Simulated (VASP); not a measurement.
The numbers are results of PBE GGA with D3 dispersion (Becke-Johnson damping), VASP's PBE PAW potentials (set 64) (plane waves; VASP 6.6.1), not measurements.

VASP input:

**INCAR**
```
! general
SYSTEM   =  TiN
PREC     =  Accurate
ENCUT    =  520   ! plane-wave cut-off (eV)
LREAL    =  F   ! projection in real space or not
LASPH    =  T   ! aspherical one-centre terms
ICHARG   =  11   ! fixed density

! electronic loop
EDIFF    =  1E-7
NELM     =  100   ! most electronic steps
ALGO     =  Normal   ! blocked Davidson
LMAXMIX  =  4   ! l cut-off of mixed one-centre charges

! smearing
ISMEAR   =  0
SIGMA    =  0.05   ! width (eV)

! functional
GGA      =  PE   ! PBE
IVDW     =  12

! output
LWAVE    =  F
LCHARG   =  F
LORBIT   =  11   ! lm-projected
```

KPOINTS:
```
k-points along high-symmetry lines
15
Line-mode
Reciprocal
  0.000000   0.000000   0.000000 ! GAMMA
  0.500000   0.000000   0.500000 ! X

  0.500000   0.000000   0.500000 ! X
  0.625000   0.250000   0.625000 ! U

  0.375000   0.375000   0.750000 ! K
  0.000000   0.000000   0.000000 ! GAMMA

  0.000000   0.000000   0.000000 ! GAMMA
  0.500000   0.500000   0.500000 ! L

  0.500000   0.500000   0.500000 ! L
  0.500000   0.250000   0.750000 ! W

  0.500000   0.250000   0.750000 ! W
  0.500000   0.000000   0.500000 ! X
```

**POSCAR**
```
TiN
2.1039840
  0.0000000000   0.9999999079   0.9999999079
  0.9999999079   0.0000000000   0.9999999079
  0.9999999079   0.9999999079   0.0000000000
Ti N
1 1
direct
  0.0000000000   0.0000000000   0.0000000000
  0.5000000000   0.5000000000   0.5000000000
```

POTCAR, in this order: Ti_sv N (PBE.64 set). Program: vasp_std. Read from the step before: CHGCAR.

The resulting files:

**OUTCAR**
```
 ion  position               nearest neighbor table
   1  0.000  0.000  0.000-   2 2.10   2 2.10   2 2.10   2 2.10   2 2.10   2 2.10
   2  0.500  0.500  0.500-   1 2.10   1 2.10   1 2.10   1 2.10   1 2.10   1 2.10
  LATTYP: Found a face centered cubic cell.
 ALAT       =     4.2079676124
 Subroutine PRICEL returns:
 Original cell was already a primitive cell.
 Subroutine GETGRP returns: Found 48 space group operations
The static configuration has the point symmetry O_h .
The dynamic configuration has the point symmetry O_h .
 Subroutine INISYM returns: Found 48 space group operations
   k-points           NKPTS =     90   k-points in BZ     NKDIM =     90   number of bands    NBANDS=     12
   number of dos      NEDOS =    301   number of ions     NIONS =      2
   total plane-waves  NPLWV =  13824
   dimension x,y,z NGX =    24 NGY =   24 NGZ =   24
   dimension x,y,z NGXF=    48 NGYF=   48 NGZF=   48
   ions per type =               1   1
   PREC   = accura    normal or accurate (medium, high low for compatibility)
   ISTART =      0    job   : 0-new  1-cont  2-samecut
   ICHARG =     11    charge: 1-file 2-atom 10-const
   ISPIN  =      1    spin polarized calculation?
   LNONCOLLINEAR =      F non collinear calculations
   LSORBIT =      F    spin-orbit coupling
   INIWAV =      1    electr: 0-lowe 1-rand  2-diag
   ENCUT  =  520.0 eV  38.22 Ry    6.18 a.u.   5.53  5.53  5.53*2*pi/ulx,y,z
...
```

**OSZICAR**
```
       N       E                     dE             d eps       ncg     rms          rms(c)
DAV:   1     0.134830774450E+03    0.13483E+03   -0.90621E+03  2168   0.171E+03
DAV:   2    -0.589181571758E+01   -0.14072E+03   -0.13495E+03  2260   0.412E+02
DAV:   3    -0.168066314505E+02   -0.10915E+02   -0.10394E+02  2940   0.106E+02
DAV:   4    -0.172947229039E+02   -0.48809E+00   -0.47947E+00  2852   0.186E+01
DAV:   5    -0.173098608404E+02   -0.15138E-01   -0.15092E-01  2932   0.286E+00
DAV:   6    -0.173100853192E+02   -0.22448E-03   -0.22442E-03  2724   0.321E-01
DAV:   7    -0.173100893085E+02   -0.39892E-05   -0.39902E-05  3044   0.355E-02
DAV:   8    -0.173100893539E+02   -0.45387E-07   -0.45389E-07  2248   0.372E-03
   1 F= -.18269866E+02 E0= -.18268232E+02  d E =-.326929E-02
```

File OUTCAR:
```
 val. band max:       11.1630327086   @ k =   0.0268   0.0268   0.0536

 cond. band min:      11.1854911333   @ k =   0.0357   0.0357   0.0357



 k-point     1 :       0.0000    0.0000    0.0000
  band No.  band energies     occupation
      1     -46.0600      2.00000
      2     -22.0213      2.00000
      3     -22.0213      2.00000
      4     -22.0213      2.00000
      5      -5.4743      2.00000
      6       9.7004      2.00000
      7       9.7004      2.00000
      8       9.7004      2.00000
      9      11.1407      1.52184
     10      11.1407      1.52184
     11      11.1407      1.52184
     12      12.3765      0.00000

 k-point     2 :       0.0357    0.0000    0.0357
  band No.  band energies     occupation
      1     -46.0583      2.00000
      2     -22.0301      2.00000
      3     -22.0241      2.00000
      4     -22.0241      2.00000
      5      -5.4396      2.00000
      6       9.3808      2.00000
      7       9.5947      2.00000
      8       9.5947      2.00000
      9      11.0993      1.93972
     10      11.2852      0.00073
     11      11.2852      0.00073
     12      12.3892      0.00000

 k-point     3 :       0.0714    0.0000    0.0714
  band No.  band energies     occupation
      1     -46.0530      2.00000
      2     -22.0560      2.00000
      3     -22.0323      2.00000
      4     -22.0323      2.00000
      5      -5.3387      2.00000
      6       8.6858      2.00000
      7       9.3632      2.00000
      8       9.3632      2.00000
      9      10.9795      2.00000
     10      11.6299      0.00000
     11      11.6299      0.00000
     12      12.4266      0.00000

 k-point     4 :       0.1071    0.0000    0.1071
  band No.  band energies     occupation
      1     -46.0445      2.00000
      2     -22.0968      2.00000
      3     -22.0456      2.00000
      4     -22.0456      2.00000
      5      -5.1803      2.00000
      6       7.9015      2.00000
      7       9.1107      2.00000
...
```

The density is held fixed in this step, so its total energy and stress have no physical meaning.

The compound is TiN in the rock salt structure. It was relaxed first. The electron count is odd and the run is not spin-polarised, which forces a metal.
